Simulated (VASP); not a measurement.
# Si4Br in VASP: a series of runs, part 2 of 2

VASP 6.6.1. The steps go on from the part before.

## Step 3: Work function, PBE

INCAR reads:

```
ALGO = Normal
DIPOL = 0.5 0.5 0.500
EDIFF = 1E-6
ENCUT = 520
GGA = PE
IDIPOL = 3
ISIF = 2
ISMEAR = 0
KPAR = 4
LASPH = T
LCHARG = T
LDIPOL = T
LREAL = F
LVACPOTAV = T
LVHAR = T
LWAVE = F
NELM = 60
PREC = Accurate
SIGMA = 0.03
```

KPOINTS reads:

```
k-points
0
Gamma
  8 8 1
```

POSCAR reads:

```
Si4Br                                   
1.0
    3.8668983000      0.0000000000      0.0000000000
   -1.9334491000      3.3488322000      0.0000000000
    0.0000000000      0.0000000000     28.7612019600
  Si              Br            
     8     2
Direct
     0.0000000000000000    1.0000000000000000    0.3219974211211079
     0.6666669999999968    0.3333330000000032    0.3487989726178059
     0.6666669999999968    0.3333330000000032    0.4312780235590558
     0.3333330000000032    0.6666669999999968    0.4588065516096873
     0.3333330000000032    0.6666669999999968    0.5411969383903101
     0.0000000000000000    0.0000000000000000    0.5687254764409425
     0.0000000000000000    0.0000000000000000    0.6512010273821944
     0.6666669999999968    0.3333330000000032    0.6780025788788921
     0.6666669999999968    0.3333330000000032    0.7559925829721112
     0.0000000000000000    0.0000000000000000    0.2440074170278888
```

Potentials or basis: VASP PAW PBE potentials, release 64 (Si, Br).

The run is started by

```console
$ cat potpaw_PBE.64/Si/POTCAR potpaw_PBE.64/Br/POTCAR > POTCAR
$ mpirun -np 4 vasp_std > vasp.out
```

OUTCAR:

```text
EDIFF = 1E-6
   ENCUT = 520
   GGA = PE
   ISIF = 2
   ISMEAR = 0
   LASPH = T
   LREAL = F
   NELM = 60
   PREC = Accurate

 ion  position               nearest neighbor table
   1  0.000  0.000  0.322-  10 2.24   2 2.36   2 2.36   2 2.36
   2  0.667  0.333  0.349-   1 2.36   1 2.36   1 2.36   3 2.37
   3  0.667  0.333  0.431-   4 2.37   4 2.37   4 2.37   2 2.37
   4  0.333  0.667  0.459-   3 2.37   3 2.37   3 2.37   5 2.37
   5  0.333  0.667  0.541-   6 2.37   6 2.37   6 2.37   4 2.37
   6  0.000  0.000  0.569-   5 2.37   5 2.37   5 2.37   7 2.37
   7  0.000  0.000  0.651-   8 2.36   8 2.36   8 2.36   6 2.37
   8  0.667  0.333  0.678-   9 2.24   7 2.36   7 2.36   7 2.36
   9  0.667  0.333  0.756-   8 2.24
  10  0.000  0.000  0.244-   1 2.24

  LATTYP: Found a hexagonal cell.
 ALAT       =     3.8668983000
 C/A-ratio  =     7.4377963237

  Lattice vectors:

 A1 = (   3.8668983000,   0.0000000000,   0.0000000000)
 A2 = (  -1.9334491000,   3.3488322000,   0.0000000000)
 A3 = (   0.0000000000,   0.0000000000,  28.7612019600)

Analysis of symmetry for initial positions (statically):
=====================================================================
 Subroutine PRICEL returns:
 Original cell was already a primitive cell.

 Routine SETGRP: Setting up the symmetry group for a
 hexagonal supercell.

 Subroutine GETGRP returns: Found 12 space group operations
 (whereof  6 operations were pure point group operations)
 out of a pool of 24 trial point group operations.

The static configuration has the point symmetry C_3v.
 The point group associated with its full space group is D_3d.

Analysis of symmetry for dynamics (positions and initial velocities):
=====================================================================
 Subroutine PRICEL returns:
 Original cell was already a primitive cell.

 Routine SETGRP: Setting up the symmetry group for a
 hexagonal supercell.

 Subroutine GETGRP returns: Found 12 space group operations
 (whereof  6 operations were pure point group operations)
 out of a pool of 24 trial point group operations.

The dynamic configuration has the point symmetry C_3v.
 The point group associated with its full space group is D_3d.

 Subroutine INISYM returns: Found 12 space group operations
 (whereof  6 operations are pure point group operations),
 and found     1 'primitive' translations

----------------------------------------------------------------------------------------

                                     Primitive cell

  volume of cell :     372.4459

  direct lattice vectors                    reciprocal lattice vectors
     3.866898300  0.000000000  0.000000000     0.258605198  0.149305775  0.000000000
    -1.933449100  3.348832200  0.000000000     0.000000000  0.298611558  0.000000000
     0.000000000  0.000000000 28.761201960     0.000000000  0.000000000  0.034769062

  length of vectors
     3.866898300  3.866898308 28.761201960     0.298611558  0.298611558  0.034769062

  position of ions in fractional coordinates (direct lattice)
     0.000000000  0.000000000  0.321997421
     0.666667000  0.333333000  0.348798973
     0.666667000  0.333333000  0.431278024
     0.333333000  0.666667000  0.458806552
     0.333333000  0.666667000  0.541196938
     0.000000000  0.000000000  0.568725476
[... 60 lines left out ...]
   dimension x,y,z NGXF=    60 NGYF=   60 NGZF=  432
   ions per type =               8   2
   NGX,Y,Z   is equivalent  to a cutoff of  12.90, 12.90, 12.49 a.u.
   NGXF,Y,Z  is equivalent  to a cutoff of  25.80, 25.80, 24.97 a.u.
 SYSTEM =  unknown system
   PREC   = accura    normal or accurate (medium, high low for compatibility)
   ISTART =      0    job   : 0-new  1-cont  2-samecut
   ICHARG =      2    charge: 1-file 2-atom 10-const
   ISPIN  =      1    spin polarized calculation?
   LNONCOLLINEAR =      F non collinear calculations
   LSORBIT =      F    spin-orbit coupling
   LASPH  =      T    aspherical Exc in radial PAW
   ENCUT  =  520.0 eV  38.22 Ry    6.18 a.u.   7.19  7.19 53.48*2*pi/ulx,y,z
   NELM   =     60;   NELMIN=  2; NELMDL= -5     # of ELM steps
   EDIFF  = 0.1E-05   stopping-criterion for ELM
   LREAL  =      F    real-space projection
   EDIFFG = 0.1E-04   stopping-criterion for IOM
   NSW    =      0    number of steps for IOM
   IBRION =     -1    ionic relax: 0-MD 1-quasi-New 2-CG
   NFREE  =      0    steps in history (QN), initial steepest desc. (CG)
   ISIF   =      2    stress and relaxation
   ISYM   =      2    0-nonsym 1-usesym 2-fastsym
   POTIM  = 0.5000    time-step for ionic-motion
   TEBEG  =    0.0;   TEEND  =   0.0 temperature during run
   PSTRESS=    0.0 pullay stress
   NELECT =      46.0000    total number of electrons
   NUPDOWN=      -1.0000    fix difference up-down
   EMIN   =  10.00;   EMAX   =-10.00  energy-range for DOS
   EFERMI =   0.00;   METHOD = LEGACY
   ISMEAR =     0;   SIGMA  =   0.03  broadening in eV -4-tet -1-fermi 0-gaus
   EFERMI_NEDOS =   21; number of points for ismear=-14 and -15
   IALGO  =     38    algorithm
   IMIX   =      4    mixing-type and parameters
     AMIX     =   0.40;   BMIX     =  1.00
     AMIX_MAG =   1.60;   BMIX_MAG =  1.00
  volume/ion in A,a.u.               =      37.24       251.34
  Fermi-wavevector in a.u.,A,eV,Ry     =   0.815279  1.540654  9.043524  0.664680
  Thomas-Fermi vector in A             =   1.925338
   LORBIT       =      0    0 simple, 1 ext, 2 COOP (PROOUT), +10 PAW based schemes
   GGA     = PE    functional components
   LHFCALC =     F    Hartree Fock is set to
   AEXX    =    0.0000 exact exchange contribution
   IVDW    =     0    specifies the selected vdW correction
   LEPSILON=     F    determine dielectric tensor
   LRPA    =     F    only Hartree local field effects (RPA)
 non-spin polarized calculation
 Gauss-broadening in eV      SIGMA  =   0.03
  energy-cutoff  :      520.00
  volume of cell :      372.45
 maximum number of plane-waves:     10071
 NGX is ok and might be reduce to    30
   NGX = 15   NGY = 15   NGZ =107

 number of electron      46.0000000 magnetization

 dipolmoment           0.000000      0.000000     -0.000850 electrons x Angstroem

 Free energy of the ion-electron system (eV)
  ---------------------------------------------------
  ext. energy  EPLUGINS =         0.00000000
  ---------------------------------------------------
  free energy    TOTEN  =       -48.39767378 eV

  energy without entropy =      -48.39767378  energy(sigma->0) =      -48.39767378

 E-fermi :   0.6612     XC(G=0):  -5.7959

 val. band max:        0.5088640035   @ k =   0.0000   0.0000   0.0000
 cond. band min:       1.3528059646   @ k =   0.5000  -0.0000   0.0000
 fundamental gap:      0.8439419610
 Fermi energy:         0.6612419383

 k-point     1 :       0.0000    0.0000    0.0000
  band No.  band energies     occupation
      1     -14.6596      2.00000
      2     -14.6478      2.00000
      3     -11.1605      2.00000
      4     -10.6647      2.00000
      5      -9.9624      2.00000
      6      -9.3168      2.00000
[... 309 lines left out ...]
     28       3.8835      0.00000
     29       4.6408      0.00000

------------------------ aborting loop because EDIFF is reached ----------------------------------------

  FORCE on cell =-STRESS in cart. coord.  units (eV):
  Direction    XX          YY          ZZ          XY          YZ          ZX
  --------------------------------------------------------------------------------------
  -------------------------------------------------------------------------------------
  Total        1.4544695      1.4544696     -0.2754093      0.0000000     -0.0000000     -0.0000000
  in kB        6.2567966      6.2567968     -1.1847483      0.0000001     -0.0000000     -0.0000000
  external PRESSURE =       3.7762817 kB  Pullay stress =       0.0000000 kB

 VOLUME and BASIS-vectors are now :
 -----------------------------------------------------------------------------
  energy-cutoff  :      520.00
  volume of cell :      372.45
      direct lattice vectors                 reciprocal lattice vectors
     3.866898300  0.000000000  0.000000000     0.258605198  0.149305775  0.000000000
    -1.933449100  3.348832200  0.000000000     0.000000000  0.298611558  0.000000000
     0.000000000  0.000000000 28.761201960     0.000000000  0.000000000  0.034769062

 POSITION                                       TOTAL-FORCE (eV/Angst)
 -----------------------------------------------------------------------------------
      0.00000      0.00000      9.26103        -0.000000     -0.000000      0.005760
      1.93345      1.11628     10.03188         0.000000      0.000000      0.007582
      1.93345      1.11628     12.40407        -0.000000     -0.000000      0.003229
     -0.00000      2.23256     13.19583         0.000000      0.000000      0.008318
     -0.00000      2.23256     15.56547        -0.000000     -0.000000     -0.008318
      0.00000      0.00000     16.35723         0.000000      0.000000     -0.003229
      0.00000      0.00000     18.72932        -0.000000      0.000000     -0.007582
      1.93345      1.11628     19.50017         0.000000      0.000000     -0.005760
      1.93345      1.11628     21.74326         0.000000      0.000000     -0.006674
      0.00000      0.00000      7.01795        -0.000000      0.000000      0.006674
 -----------------------------------------------------------------------------------
    total drift:                               -0.001460      0.000843     -0.039926

  FREE ENERGIE OF THE ION-ELECTRON SYSTEM (eV)
  ---------------------------------------------------
  free  energy   TOTEN  =       -48.3976737817 eV

  energy  without entropy=      -48.3976737817  energy(sigma->0) =      -48.39767378

 vacuum level on the upper side and lower side of the slab         5.850         5.862
```

Wall time 96 s (4 MPI ranks of Intel Xeon Platinum 8259CL at 2.50GHz (Skylake/Cascade Lake), shared host); peak memory 0.46 GiB.

Results:

- Free energy: -48.3977 eV
- Largest force: 0.008 eV/Å
- Band gap on the k mesh: 0.84 eV, indirect (least direct gap 1.49 eV)
- Ionisation potential of the upper face: 5.34 eV

Forces on the atoms (eV/Å):
```
Si   0.000  0.000  0.006
Si   0.000  0.000  0.008
Si   0.000  0.000  0.003
Si   0.000  0.000  0.008
Si   0.000  0.000 -0.008
Si   0.000  0.000 -0.003
Si   0.000  0.000 -0.008
Si   0.000  0.000 -0.006
Br   0.000  0.000 -0.007
Br   0.000  0.000  0.007
```

Expect the measured gap to be larger: semilocal functionals such as PBE lack the derivative discontinuity.
